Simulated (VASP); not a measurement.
# RhN (wurtzite type (invented)) (P6_3mc) in VASP: notebook, part 2 of 2

VASP 6.6.1.

**3. Single point, PBEsol**

This run uses another cell than the first one, of 11.73 Å³/atom.

INCAR reads:

```
SYSTEM = RhN
PREC = Accurate
ENCUT = 520
EDIFF = 1E-7
ISMEAR = 0
SIGMA = 0.1
LREAL = .False.
LASPH = .True.
NELM = 100
ALGO = Normal
ISIF = 2
LWAVE = .False.
LCHARG = .True.
GGA = PS
LELF = .True.
LVHAR = .True.
NBANDS = 28
```

KPOINTS reads:

```
Automatic mesh
0
Gamma
  15 15 8
  0 0 0
```

POSCAR reads:

```
RhN
1.0
    3.0793432881      0.0000000000      0.0000000000
   -1.5396716441      2.6667895145      0.0000000000
    0.0000000000      0.0000000000      5.7128374923
Rh N
2 2
Direct
    0.3333333333      0.6666666667      0.0074478308
    0.6666666667      0.3333333333      0.5074478308
    0.3333333333      0.6666666667      0.3675521692
    0.6666666667      0.3333333333      0.8675521692
```

Potentials or basis: VASP PAW PBE potentials, release 64 (Rh_pv, N).

The run is started by

```console
$ cat potpaw_PBE.64/Rh_pv/POTCAR potpaw_PBE.64/N/POTCAR > POTCAR
$ mpirun -np 1 vasp_std > vasp.out
```

OUTCAR:

```text
SYSTEM = RhN
   PREC = Accurate
   ENCUT = 520
   EDIFF = 1E-7
   ISMEAR = 0
   LREAL = .False.
   LASPH = .True.
   NELM = 100
   ISIF = 2
   GGA = PS

 ion  position               nearest neighbor table
   1  0.333  0.667  0.007-   4 1.95   4 1.95   4 1.95   3 2.06   2 3.36   2 3.36   2 3.36   2 3.36
                             2 3.36   2 3.36
   2  0.667  0.333  0.507-   3 1.95   3 1.95   3 1.95   4 2.06   1 3.36   1 3.36   1 3.36   1 3.36
                             1 3.36   1 3.36
   3  0.333  0.667  0.368-   2 1.95   2 1.95   2 1.95   1 2.06
   4  0.667  0.333  0.868-   1 1.95   1 1.95   1 1.95   2 2.06

  LATTYP: Found a hexagonal cell.
 ALAT       =     3.0793432881
 C/A-ratio  =     1.8552129327

  Lattice vectors:

 A1 = (   3.0793432881,   0.0000000000,   0.0000000000)
 A2 = (  -1.5396716441,   2.6667895145,   0.0000000000)
 A3 = (   0.0000000000,   0.0000000000,   5.7128374923)

Analysis of symmetry for initial positions (statically):
=====================================================================
 Subroutine PRICEL returns:
 Original cell was already a primitive cell.

 Routine SETGRP: Setting up the symmetry group for a
 hexagonal supercell.

 Subroutine GETGRP returns: Found 12 space group operations
 (whereof  6 operations were pure point group operations)
 out of a pool of 24 trial point group operations.

The static configuration has the point symmetry C_3v.
 The point group associated with its full space group is C_6v.

Analysis of symmetry for dynamics (positions and initial velocities):
=====================================================================
 Subroutine PRICEL returns:
 Original cell was already a primitive cell.

 Routine SETGRP: Setting up the symmetry group for a
 hexagonal supercell.

 Subroutine GETGRP returns: Found 12 space group operations
 (whereof  6 operations were pure point group operations)
 out of a pool of 24 trial point group operations.

The dynamic configuration has the point symmetry C_3v.
 The point group associated with its full space group is C_6v.

 Subroutine INISYM returns: Found 12 space group operations
 (whereof  6 operations are pure point group operations),
 and found     1 'primitive' translations

----------------------------------------------------------------------------------------

                                     Primitive cell

  volume of cell :      46.9136

  direct lattice vectors                    reciprocal lattice vectors
     3.079343288  0.000000000  0.000000000     0.324744566  0.187491363  0.000000000
    -1.539671644  2.666789515  0.000000000     0.000000000  0.374982725  0.000000000
     0.000000000  0.000000000  5.712837492     0.000000000  0.000000000  0.175044363

  length of vectors
     3.079343288  3.079343288  5.712837492     0.374982725  0.374982725  0.175044363

  position of ions in fractional coordinates (direct lattice)
     0.333333333  0.666666667  0.007447831
     0.666666667  0.333333333  0.507447831
     0.333333333  0.666666667  0.367552169
     0.666666667  0.333333333  0.867552169

  ion indices of the primitive-cell ions
   primitive index   ion index
                 1           1
                 2           2
                 3           3
                 4           4

----------------------------------------------------------------------------------------

 KPOINTS: Automatic mesh

Automatic generation of k-mesh.
 Grid dimensions read from file:
[... 25 lines left out ...]
  0.200000  0.000000  0.000000      6.000000
  0.266667  0.000000  0.000000      6.000000
  0.333333  0.000000  0.000000      6.000000
[... 16 lines left out ...]
  0.333333  0.200000  0.000000     12.000000
  0.400000  0.200000  0.000000      6.000000
 [... further k-points ...]
   k-points           NKPTS =    135   k-points in BZ     NKDIM =    135   number of bands    NBANDS=     28
   number of dos      NEDOS =    301   number of ions     NIONS =      4
   total plane-waves  NPLWV =  24192
   dimension x,y,z NGX =    24 NGY =   24 NGZ =   42
   dimension x,y,z NGXF=    48 NGYF=   48 NGZF=   84
   ions per type =               2   2
   NGX,Y,Z   is equivalent  to a cutoff of  12.96, 12.96, 12.22 a.u.
   NGXF,Y,Z  is equivalent  to a cutoff of  25.91, 25.91, 24.44 a.u.
 SYSTEM =  RhN
   PREC   = accura    normal or accurate (medium, high low for compatibility)
   ISTART =      0    job   : 0-new  1-cont  2-samecut
   ICHARG =      2    charge: 1-file 2-atom 10-const
   ISPIN  =      1    spin polarized calculation?
   LNONCOLLINEAR =      F non collinear calculations
   LSORBIT =      F    spin-orbit coupling
   LASPH  =      T    aspherical Exc in radial PAW
   ENCUT  =  520.0 eV  38.22 Ry    6.18 a.u.   5.73  5.73 10.62*2*pi/ulx,y,z
   NELM   =    100;   NELMIN=  2; NELMDL= -5     # of ELM steps
   EDIFF  = 0.1E-06   stopping-criterion for ELM
   LREAL  =      F    real-space projection
   EDIFFG = 0.1E-05   stopping-criterion for IOM
   NSW    =      0    number of steps for IOM
   IBRION =     -1    ionic relax: 0-MD 1-quasi-New 2-CG
   NFREE  =      0    steps in history (QN), initial steepest desc. (CG)
   ISIF   =      2    stress and relaxation
   ISYM   =      2    0-nonsym 1-usesym 2-fastsym
   POTIM  = 0.5000    time-step for ionic-motion
   TEBEG  =    0.0;   TEEND  =   0.0 temperature during run
   PSTRESS=    0.0 pullay stress
   NELECT =      40.0000    total number of electrons
   NUPDOWN=      -1.0000    fix difference up-down
   EMIN   =  10.00;   EMAX   =-10.00  energy-range for DOS
   EFERMI =   0.00;   METHOD = LEGACY
   ISMEAR =     0;   SIGMA  =   0.10  broadening in eV -4-tet -1-fermi 0-gaus
   EFERMI_NEDOS =   21; number of points for ismear=-14 and -15
   IALGO  =     38    algorithm
   IMIX   =      4    mixing-type and parameters
     AMIX     =   0.40;   BMIX     =  1.00
     AMIX_MAG =   1.60;   BMIX_MAG =  1.00
  volume/ion in A,a.u.               =      11.73        79.15
  Fermi-wavevector in a.u.,A,eV,Ry     =   1.552370  2.933554 32.788038  2.409853
  Thomas-Fermi vector in A             =   2.656755
   LORBIT       =      0    0 simple, 1 ext, 2 COOP (PROOUT), +10 PAW based schemes
   GGA     = PS    functional components
   LHFCALC =     F    Hartree Fock is set to
   AEXX    =    0.0000 exact exchange contribution
   IVDW    =     0    specifies the selected vdW correction
   LEPSILON=     F    determine dielectric tensor
   LRPA    =     F    only Hartree local field effects (RPA)
 non-spin polarized calculation
 Gauss-broadening in eV      SIGMA  =   0.10
  energy-cutoff  :      520.00
  volume of cell :       46.91
 maximum number of plane-waves:      1278
 NGX is ok and might be reduce to    24
   NGX = 11   NGY = 11   NGZ = 21

 number of electron      39.9999992 magnetization

 Free energy of the ion-electron system (eV)
  ---------------------------------------------------
  ext. energy  EPLUGINS =         0.00000000
  ---------------------------------------------------
  free energy    TOTEN  =       -31.68613210 eV

  energy without entropy =      -31.67432630  energy(sigma->0) =      -31.68022920

 E-fermi :   8.9616     XC(G=0): -12.7238

 val. band max:        8.9579517539   @ k =   0.3333   0.3333   0.0000
 cond. band min:       8.9679578096   @ k =   0.2000   0.2000   0.1250
 fundamental gap:      0.0100060557
 Fermi energy:         8.9615797778

 k-point     1 :       0.0000    0.0000    0.0000
  band No.  band energies     occupation
      1     -38.4527      2.00000
      2     -38.4356      2.00000
      3     -38.4356      2.00000
      4     -38.4258      2.00000
      5     -38.4258      2.00000
      6     -38.3603      2.00000
[... 733 lines left out ...]
     27      18.1716      0.00000
     28      20.1520      0.00000

 [... further k-points ...]

------------------------ aborting loop because EDIFF is reached ----------------------------------------

  FORCE on cell =-STRESS in cart. coord.  units (eV):
  Direction    XX          YY          ZZ          XY          YZ          ZX
  --------------------------------------------------------------------------------------
  -------------------------------------------------------------------------------------
  Total       -0.0218225     -0.0218225     -0.0528199      0.0000000     -0.0000000      0.0000000
  in kB       -0.7452737     -0.7452737     -1.8038890      0.0000000     -0.0000000      0.0000000
  external PRESSURE =      -1.0981455 kB  Pullay stress =       0.0000000 kB

 VOLUME and BASIS-vectors are now :
 -----------------------------------------------------------------------------
  energy-cutoff  :      520.00
  volume of cell :       46.91
      direct lattice vectors                 reciprocal lattice vectors
     3.079343288  0.000000000  0.000000000     0.324744566  0.187491363  0.000000000
    -1.539671644  2.666789515  0.000000000     0.000000000  0.374982725  0.000000000
     0.000000000  0.000000000  5.712837492     0.000000000  0.000000000  0.175044363

 POSITION                                       TOTAL-FORCE (eV/Angst)
 -----------------------------------------------------------------------------------
     -0.00000      1.77786      0.04255         0.000000     -0.000000      0.008488
      1.53967      0.88893      2.89897        -0.000000      0.000000      0.008488
     -0.00000      1.77786      2.09977        -0.000000     -0.000000     -0.008488
      1.53967      0.88893      4.95618         0.000000      0.000000     -0.008488
 -----------------------------------------------------------------------------------
    total drift:                               -0.000001     -0.000000      0.000698

  FREE ENERGIE OF THE ION-ELECTRON SYSTEM (eV)
  ---------------------------------------------------
  free  energy   TOTEN  =       -31.6861321008 eV

  energy  without entropy=      -31.6743263046  energy(sigma->0) =      -31.68022920
```

OSZICAR:

```text
N       E                     dE             d eps       ncg     rms          rms(c)
DAV:   1     0.437707700390E+03    0.43771E+03   -0.24475E+04  7568   0.156E+03
DAV:   2    -0.162851839661E+02   -0.45399E+03   -0.44103E+03  8284   0.474E+02
DAV:   3    -0.357252531636E+02   -0.19440E+02   -0.19139E+02  8436   0.103E+02
DAV:   4    -0.359471802213E+02   -0.22193E+00   -0.22168E+00  8184   0.117E+01
DAV:   5    -0.359495171041E+02   -0.23369E-02   -0.23368E-02  8332   0.120E+00    0.334E+01
DAV:   6    -0.332960161397E+02    0.26535E+01   -0.22155E+01  8140   0.444E+01    0.142E+01
DAV:   7    -0.318181022609E+02    0.14779E+01   -0.68633E+00  7944   0.274E+01    0.113E+01
DAV:   8    -0.316976055727E+02    0.12050E+00   -0.68974E-01  7780   0.627E+00    0.110E+00
DAV:   9    -0.316862057064E+02    0.11400E-01   -0.30428E-02  8244   0.130E+00    0.369E-01
DAV:  10    -0.316862149095E+02   -0.92032E-05   -0.30896E-03  7952   0.401E-01    0.130E-01
DAV:  11    -0.316861331304E+02    0.81779E-04   -0.25879E-04  8320   0.107E-01    0.240E-02
DAV:  12    -0.316861321872E+02    0.94321E-06   -0.10868E-05  8028   0.306E-02    0.107E-02
DAV:  13    -0.316861321008E+02    0.86381E-07   -0.99158E-07  8512   0.883E-03
   1 F= -.31686132E+02 E0= -.31680229E+02  d E =-.118058E-01
```

stdout:

```text
POSCAR found type information on POSCAR RhN
 POSCAR found :  2 types and       4 ions
 scaLAPACK will be used
 -----------------------------------------------------------------------------
|                                                                             |
|                                                                             |
|     You enforced a specific xc type in the INCAR file but a different       |
|     I HOPE YOU KNOW WHAT YOU ARE DOING!                                     |
|                                                                             |
 -----------------------------------------------------------------------------

 LDA part: xc-table for (Slater+PW92), standard interpolation
 POSCAR, INCAR and KPOINTS ok, starting setup
 FFT: planning ... GRIDC
 FFT: planning ... GRID_SOFT
 FFT: planning ... GRID
 WAVECAR not read
 entering main loop
```

Run time: 63 s. Hardware: 1 thread of AMD EPYC 9R45 (Zen 5), shared host; peak memory 0.24 GiB.

Results:

```yaml
Free_energy: -31.6861 eV
Pressure: -0.1 GPa
Largest_force: 0.008 eV/Å
Band_gap_on_the_k_mesh: zero (bands 20 and 21 overlap by 2.13 eV)
```

Forces in eV/Å, atoms in the order of the input:
```
Rh   0.000  0.000  0.008
Rh   0.000  0.000  0.008
N    0.000  0.000 -0.008
N    0.000  0.000 -0.008
```

Caveat: the PAW data sets were made with another functional, which shifts forces and pressure a little.

**4. Relaxation of cell and atoms, PBEsol**

This run uses another cell than the first one, of 11.74 Å³/atom.

INCAR reads:

```
SYSTEM = RhN
PREC = Accurate ; ENCUT = 600
EDIFF = 1E-6 ; ISMEAR = 0
SIGMA = 0.1 ; LREAL = .False.
LASPH = .True. ; NELM = 80
ALGO = Normal ; ISIF = 3
LWAVE = .False. ; LCHARG = .False.
GGA = PS ; IBRION = 2
NSW = 100 ; EDIFFG = -0.005
```

KPOINTS is that of step 3.

POSCAR reads:

```
RhN
1.0
    3.0807749712      0.0000000000      0.0000000000
   -1.5403874856      2.6680293884      0.0000000000
    0.0000000000      0.0000000000      5.7151657225
Rh N
2 2
Direct
    0.3333333333      0.6666666667      0.0069180715
    0.6666666667      0.3333333333      0.5069180715
    0.3333333333      0.6666666667      0.3680819285
    0.6666666667      0.3333333333      0.8680819285
```

The run is started by

```console
$ cat potpaw_PBE.64/Rh_pv/POTCAR potpaw_PBE.64/N/POTCAR > POTCAR
$ mpirun -np 1 vasp_std > vasp.out
```

Run time: 5.8 min. Hardware: 1 thread of AMD EPYC 9R45 (Zen 5), shared host; peak memory 0.29 GiB.

The run converged. Its results:

- Free energy: -31.6901 eV
- Relaxed volume: 11.71 Å³/atom
- Relaxed cell: a = 3.078 Å, b = 3.078 Å, c = 5.710 Å, α = 90.00°, β = 90.00°, γ = 120.00°
- Space group after relaxing (to 0.1 Å): P6_3mc (No. 186)
- Energy gained by relaxing: 0.2 meV/atom
- Ionic steps: 8
- Pressure after relaxing: 0.0 GPa
- Band gap on the k mesh: zero (bands 20 and 21 overlap by 2.13 eV)

Forces on the atoms (eV/Å):
```
Rh   0.000  0.000 -0.003
Rh   0.000  0.000 -0.003
N    0.000  0.000  0.003
N    0.000  0.000  0.003
```

The path:
```csv
step,energy change (eV),largest force (eV/Å),pressure (GPa),volume (Å³)
1,0.0000,0.0712,-0.37,46.98
2,-0.0006,0.0014,0.27,46.79
3,-0.0006,0.0146,0.14,46.83
4,-0.0006,0.0120,-0.21,46.88
5,-0.0007,0.0009,-0.06,46.86
6,-0.0007,0.0007,-0.01,46.85
7,-0.0007,0.0034,0.07,46.83
8,-0.0007,0.0025,0.03,46.84
```

Final structure:
```
CELL_PARAMETERS angstrom
3.07759 0.00000 0.00000
-1.53879 2.66527 0.00000
0.00000 0.00000 5.70985
ATOMIC_POSITIONS crystal
Rh 0.33333 0.66667 0.00759
Rh 0.66667 0.33333 0.50759
N 0.33333 0.66667 0.36741
N 0.66667 0.33333 0.86741
```

Levels at points of the mesh, in eV from the Fermi level:
```csv
k point,band 16,band 17,band 18,band 19,band 20,band 21,band 22,band 23,band 24
"(0.00, 0.00, 0.00)",-2.96,-2.17,-2.17,-1.74,1.12,1.80,1.80,3.28,3.55
"(0.00, 0.00, 0.50)",-2.54,-2.54,-2.54,0.44,0.44,2.61,2.61,2.61,2.61
```

Caveat: the PAW data sets were made with another functional, which shifts forces and pressure a little.

**5. Summary**

| task | cell | k mesh | cutoff (eV) | gap on the mesh (eV) | pressure (GPa) | largest force (eV/Å) |
| --- | --- | --- | --- | --- | --- | --- |
| single point | a = 3.527, b = 3.527, c = 5.760 Å, angles 90.0, 90.0, 120.0°, 4 atoms, atomic positions A | 6 × 6 × 4 | 520 | none | -34.4 | 0.08 |
| single point | a = 3.079, b = 3.079, c = 5.713 Å, angles 90.0, 90.0, 120.0°, 4 atoms, atomic positions B | 15 × 15 × 8 | 520 | none | -0.1 | 0.01 |
| relaxation of cell and atoms | relaxed from a = 3.081, b = 3.081, c = 5.715 Å, angles 90.0, 90.0, 120.0°, 4 atoms, atomic positions C | 15 × 15 × 8 | 600 | none | 0.0 | - |

Alike in all rows: level PBEsol; potentials or basis VASP PAW PBE potentials, release 64 (Rh_pv, N); no spin polarisation; smearing gaussian 0.1 eV.

Caveats: the PAW data sets were made with another functional, which shifts forces and pressure a little; the stress differs along the axes, from -37 to -30 GPa (at least some runs).

Total energies depend on the potentials used, so only differences within one code and one set of settings carry meaning.

The gap in the log of VASP goes by the Fermi energy; the results here count the filled bands.